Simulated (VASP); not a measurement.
# LuZn3 (Pm-3m) in VASP: a series of runs, part 2 of 2

VASP 6.6.1.

### 4 Single point, PBEsol

This run uses another cell than the first one, of 17.40 Å³/atom.

INCAR

```
PREC     = Accurate       # precision mode
ENCUT    = 520            # plane-wave cutoff, eV
EDIFF    = 1E-6           # SCF threshold, eV
ISMEAR   = 0              # smearing method
SIGMA    = 0.05           # smearing width, eV
LREAL    = F              # projectors in reciprocal space
LASPH    = T              # aspherical terms in the spheres
NELM     = 100            # most SCF steps
ALGO     = Normal         # electronic algorithm
ISIF     = 2              # what is computed and relaxed
LWAVE    = F              # write WAVECAR
LCHARG   = T              # write CHGCAR
GGA      = PS             # functional
LELF     = T              # ELF
LVHAR    = T            
NBANDS   = 38             # bands
```

KPOINTS

```
regular mesh
0
Gamma
  8 8 8
```

POSCAR

```
LuZn3
1.0
    4.1130261889      0.0000000000      0.0000000000
    0.0000000000      4.1130261889      0.0000000000
    0.0000000000      0.0000000000      4.1130261889
Lu Zn
1 3
Direct
    0.0000000000      0.0000000000      0.0000000000
    0.0000000000      0.5000000000      0.5000000000
    0.5000000000      0.5000000000      0.0000000000
    0.5000000000      0.0000000000      0.5000000000
```

Potentials or basis: VASP PAW PBE potentials, release 64 (Lu, Zn).

Started as:

```
$ cat potpaw_PBE.64/Lu/POTCAR potpaw_PBE.64/Zn/POTCAR > POTCAR
$ mpirun -np 1 vasp_std > vasp.out
```

OUTCAR:

```text
PREC = Accurate
   ENCUT = 520
   EDIFF = 1E-6
   ISMEAR = 0
   LREAL = F
   LASPH = T
   NELM = 100
   ISIF = 2
   GGA = PS

 ion  position               nearest neighbor table
   1  0.000  0.000  0.000-   2 2.91   3 2.91   4 2.91   2 2.91   4 2.91   2 2.91   3 2.91   2 2.91
                             3 2.91   4 2.91   4 2.91   3 2.91
   2  0.000  0.500  0.500-   1 2.91   3 2.91   4 2.91   1 2.91   3 2.91   1 2.91   4 2.91   1 2.91
                             3 2.91   4 2.91   3 2.91   4 2.91
   3  0.500  0.500  0.000-   1 2.91   2 2.91   4 2.91   2 2.91   4 2.91   1 2.91   4 2.91   4 2.91
                             1 2.91   2 2.91   2 2.91   1 2.91
   4  0.500  0.000  0.500-   1 2.91   2 2.91   3 2.91   1 2.91   3 2.91   2 2.91   3 2.91   3 2.91
                             1 2.91   2 2.91   1 2.91   2 2.91

  LATTYP: Found a simple cubic cell.
 ALAT       =     4.1130261889

  Lattice vectors:

 A1 = (   4.1130261889,   0.0000000000,   0.0000000000)
 A2 = (   0.0000000000,   4.1130261889,   0.0000000000)
 A3 = (   0.0000000000,   0.0000000000,   4.1130261889)

Analysis of symmetry for initial positions (statically):
=====================================================================
 Subroutine PRICEL returns:
 Original cell was already a primitive cell.
[... 179 lines left out ...]
 fundamental gap:      0.0292136772
 Fermi energy:         2.5672957959

 k-point     1 :       0.0000    0.0000    0.0000
  band No.  band energies     occupation
      1     -53.2238      2.00000
      2     -23.9222      2.00000
      3     -23.9222      2.00000
      4     -23.9222      2.00000
      5      -6.3545      2.00000
      6      -4.9875      2.00000
[... 973 lines left out ...]
     37       8.8131      0.00000
     38       9.2681      0.00000

 [... further k-points ...]

------------------------ aborting loop because EDIFF is reached ----------------------------------------

  FORCE on cell =-STRESS in cart. coord.  units (eV):
  Direction    XX          YY          ZZ          XY          YZ          ZX
  --------------------------------------------------------------------------------------
  -------------------------------------------------------------------------------------
  Total        0.0792054      0.0792054      0.0792054      0.0000000     -0.0000000      0.0000000
  in kB        1.8238168      1.8238168      1.8238168      0.0000000     -0.0000000      0.0000000
  external PRESSURE =       1.8238168 kB  Pullay stress =       0.0000000 kB

 VOLUME and BASIS-vectors are now :
 -----------------------------------------------------------------------------
  energy-cutoff  :      520.00
  volume of cell :       69.58
      direct lattice vectors                 reciprocal lattice vectors
     4.113026189  0.000000000  0.000000000     0.243129986  0.000000000  0.000000000
     0.000000000  4.113026189  0.000000000     0.000000000  0.243129986  0.000000000
     0.000000000  0.000000000  4.113026189     0.000000000  0.000000000  0.243129986

 POSITION                                       TOTAL-FORCE (eV/Angst)
 -----------------------------------------------------------------------------------
      0.00000      0.00000      0.00000         0.000000      0.000000      0.000000
      0.00000      2.05651      2.05651         0.000000      0.000000      0.000000
      2.05651      2.05651      0.00000         0.000000      0.000000      0.000000
      2.05651      0.00000      2.05651         0.000000      0.000000      0.000000
 -----------------------------------------------------------------------------------
    total drift:                                0.000000     -0.000000     -0.000000

  FREE ENERGIE OF THE ION-ELECTRON SYSTEM (eV)
  ---------------------------------------------------
  free  energy   TOTEN  =       -10.4937110264 eV

  energy  without entropy=      -10.4880738270  energy(sigma->0) =      -10.49089243
```

stdout:

```text
POSCAR found type information on POSCAR LuZn
 POSCAR found :  2 types and       4 ions
 scaLAPACK will be used
 -----------------------------------------------------------------------------
|                                                                             |
|                                                                             |
|     You enforced a specific xc type in the INCAR file but a different       |
|     I HOPE YOU KNOW WHAT YOU ARE DOING!                                     |
|                                                                             |
 -----------------------------------------------------------------------------

 LDA part: xc-table for (Slater+PW92), standard interpolation
 POSCAR, INCAR and KPOINTS ok, starting setup
 FFT: planning ... GRIDC
 FFT: planning ... GRID_SOFT
 FFT: planning ... GRID
 WAVECAR not read
 entering main loop
```

Wall time 30 s (1 thread of Intel Xeon 6975P-C (Granite Rapids), shared host); peak memory 0.22 GiB.

What came out:

* Free energy: -10.4937 eV
* Pressure: 0.2 GPa
* Band gap on the k mesh: zero (an odd number of electrons rules out a gap without spin polarisation)

Levels at points of the mesh, in eV from the Fermi level:
| k point | band 27 | band 28 | band 29 | band 30 | band 31 | band 32 | band 33 | band 34 |
| --- | --- | --- | --- | --- | --- | --- | --- | --- |
| (0.00, 0.00, 0.00) | -4.59 | -0.96 | -0.96 | 0.29 | 0.29 | 0.29 | 3.68 | 3.68 |
| (0.50, 0.00, 0.00) | -4.57 | -4.57 | -0.14 | -0.14 | -0.08 | 2.10 | 3.55 | 3.76 |
| (0.50, 0.50, 0.00) | -4.56 | -3.54 | -3.54 | -3.28 | 0.93 | 0.93 | 3.74 | 3.91 |
| (0.50, 0.50, 0.50) | -2.89 | -2.89 | -2.89 | -2.24 | -1.02 | -1.02 | -1.02 | 3.21 |

Caveat: the PAW data sets were made with another functional, which shifts forces and pressure a little; spin-orbit coupling is left out, which moves the levels of the heavy elements.

### 5 Single point, PBEsol (17.33 Å³/atom)

This run uses another cell than the first one, of 17.33 Å³/atom.

INCAR

```
SYSTEM = LuZn3
  ALGO = Normal
  EDIFF = 1E-6
  ENCUT = 520
  GGA = PS
  ISIF = 2
  ISMEAR = 0
  LASPH = .True.
  LCHARG = .False.
  LREAL = .False.
  LWAVE = .False.
  NBANDS = 38
  NELM = 60
  PREC = Accurate
  SIGMA = 0.05
```

KPOINTS

```
k-points
0
Gamma
  8 8 8
  0 0 0
```

POSCAR

```
LuZn3
1.0
    4.1075348256      0.0000000000      0.0000000000
    0.0000000000      4.1075348256      0.0000000000
    0.0000000000      0.0000000000      4.1075348256
Lu Zn
1 3
Direct
    0.0000000000      0.0000000000      0.0000000000
    0.0000000000      0.5000000000      0.5000000000
    0.5000000000      0.5000000000      0.0000000000
    0.5000000000      0.0000000000      0.5000000000
```

Potentials or basis: VASP PAW PBE potentials, release 64 (Lu, Zn).

Started as:

```
$ cat potpaw_PBE.64/Lu/POTCAR potpaw_PBE.64/Zn/POTCAR > POTCAR
$ mpirun -np 1 vasp_std > vasp.out
```

OUTCAR:

```text
SYSTEM = LuZn3
   EDIFF = 1E-6
   ENCUT = 520
   GGA = PS
   ISIF = 2
   ISMEAR = 0
   LASPH = .True.
   LREAL = .False.
   NELM = 60
   PREC = Accurate

 ion  position               nearest neighbor table
   1  0.000  0.000  0.000-   2 2.90   3 2.90   4 2.90   2 2.90   4 2.90   2 2.90   3 2.90   2 2.90
                             3 2.90   4 2.90   4 2.90   3 2.90
   2  0.000  0.500  0.500-   1 2.90   3 2.90   4 2.90   1 2.90   3 2.90   1 2.90   4 2.90   1 2.90
                             3 2.90   4 2.90   3 2.90   4 2.90
[... 1190 lines left out ...]
  --------------------------------------------------------------------------------------
  -------------------------------------------------------------------------------------
  Total        0.2209910      0.2209910      0.2209910      0.0000000     -0.0000000      0.0000000
  in kB        5.1090636      5.1090636      5.1090636      0.0000000     -0.0000000      0.0000000
  external PRESSURE =       5.1090636 kB  Pullay stress =       0.0000000 kB

 VOLUME and BASIS-vectors are now :
 -----------------------------------------------------------------------------
  energy-cutoff  :      520.00
  volume of cell :       69.30
      direct lattice vectors                 reciprocal lattice vectors
     4.107534826  0.000000000  0.000000000     0.243455027  0.000000000  0.000000000
     0.000000000  4.107534826  0.000000000     0.000000000  0.243455027  0.000000000
     0.000000000  0.000000000  4.107534826     0.000000000  0.000000000  0.243455027

 POSITION                                       TOTAL-FORCE (eV/Angst)
 -----------------------------------------------------------------------------------
      0.00000      0.00000      0.00000         0.000000      0.000000      0.000000
      0.00000      2.05377      2.05377         0.000000      0.000000      0.000000
      2.05377      2.05377      0.00000         0.000000      0.000000      0.000000
      2.05377      0.00000      2.05377         0.000000      0.000000      0.000000
 -----------------------------------------------------------------------------------
    total drift:                                0.000000     -0.000000     -0.000000

  FREE ENERGIE OF THE ION-ELECTRON SYSTEM (eV)
  ---------------------------------------------------
  free  energy   TOTEN  =       -10.4930244583 eV

  energy  without entropy=      -10.4873787091  energy(sigma->0) =      -10.49020158
```

OSZICAR:

```text
N       E                     dE             d eps       ncg     rms          rms(c)
DAV:   1     0.383468729312E+03    0.38347E+03   -0.26638E+04  3520   0.469E+03
DAV:   2     0.316432515719E+02   -0.35183E+03   -0.34045E+03  2756   0.547E+02
DAV:   3    -0.924810832503E+01   -0.40891E+02   -0.40204E+02  2900   0.160E+02
DAV:   4    -0.112536167642E+02   -0.20055E+01   -0.19903E+01  3390   0.342E+01
DAV:   5    -0.113213499279E+02   -0.67733E-01   -0.67655E-01  3492   0.530E+00    0.669E+00
DAV:   6    -0.105555537281E+02    0.76580E+00   -0.39049E+00  3776   0.352E+01    0.436E+00
DAV:   7    -0.105118680817E+02    0.43686E-01   -0.44666E-01  3326   0.894E+00    0.201E+00
DAV:   8    -0.104944308467E+02    0.17437E-01   -0.57440E-02  3362   0.184E+00    0.255E-01
DAV:   9    -0.104930485269E+02    0.13823E-02   -0.75033E-03  3734   0.137E+00    0.981E-02
DAV:  10    -0.104930217621E+02    0.26765E-04   -0.94285E-04  3592   0.403E-01    0.307E-02
DAV:  11    -0.104930257380E+02   -0.39759E-05   -0.93907E-05  3744   0.867E-02    0.170E-02
DAV:  12    -0.104930243667E+02    0.13713E-05   -0.11383E-05  3976   0.573E-02    0.479E-03
DAV:  13    -0.104930244583E+02   -0.91526E-07   -0.37215E-06  2772   0.165E-02
   1 F= -.10493024E+02 E0= -.10490202E+02  d E =-.564575E-02
```

Run time: 30 s. Hardware: 1 thread of Intel Xeon 6975P-C (Granite Rapids), shared host; peak memory 0.23 GiB.

Results:

| Quantity | Value |
| --- | --- |
| Free energy | -10.4930 eV |
| Pressure | 0.5 GPa |
| Band gap on the k mesh | zero (an odd number of electrons rules out a gap without spin polarisation) |

Levels at points of the mesh, in eV from the Fermi level:
| k point | band 26 | band 27 | band 28 | band 29 | band 30 | band 31 | band 32 | band 33 | band 34 | band 35 |
| --- | --- | --- | --- | --- | --- | --- | --- | --- | --- | --- |
| (0.00, 0.00, 0.00) | -4.59 | -4.58 | -0.96 | -0.96 | 0.29 | 0.29 | 0.29 | 3.69 | 3.69 | 3.69 |
| (0.50, 0.00, 0.00) | -4.56 | -4.56 | -4.56 | -0.14 | -0.14 | -0.08 | 2.13 | 3.56 | 3.77 | 3.90 |
| (0.50, 0.50, 0.00) | -4.56 | -4.55 | -3.54 | -3.54 | -3.28 | 0.93 | 0.93 | 3.75 | 3.93 | 4.31 |
| (0.50, 0.50, 0.50) | -4.58 | -2.89 | -2.89 | -2.89 | -2.25 | -1.02 | -1.02 | -1.02 | 3.24 | 4.83 |

Caveat: the PAW data sets were made with another functional, which shifts forces and pressure a little; spin-orbit coupling is left out, which moves the levels of the heavy elements.

### 6 The runs side by side

| cell | gap on the mesh (eV) | pressure (GPa) |
| --- | --- | --- |
| a = 4.055 Å, 4 atoms | none | 3.9 |
| a = 4.083 Å, 4 atoms | none | 2.0 |
| a = 4.113 Å, 4 atoms | none | 0.2 |
| a = 4.108 Å, 4 atoms | none | 0.5 |

Alike in all rows: task single point; level PBEsol; potentials or basis VASP PAW PBE potentials, release 64 (Lu, Zn); no spin polarisation; k mesh 8 × 8 × 8; cutoff (eV) 520; smearing gaussian 0.05 eV.

Caveats: the PAW data sets were made with another functional, which shifts forces and pressure a little; spin-orbit coupling is left out, which moves the levels of the heavy elements; the cell stands under pressure (at least some runs).

Total energies depend on the potentials used, so only differences within one code and one set of settings carry meaning.

The gap in the log of VASP goes by the Fermi energy; the results here count the filled bands.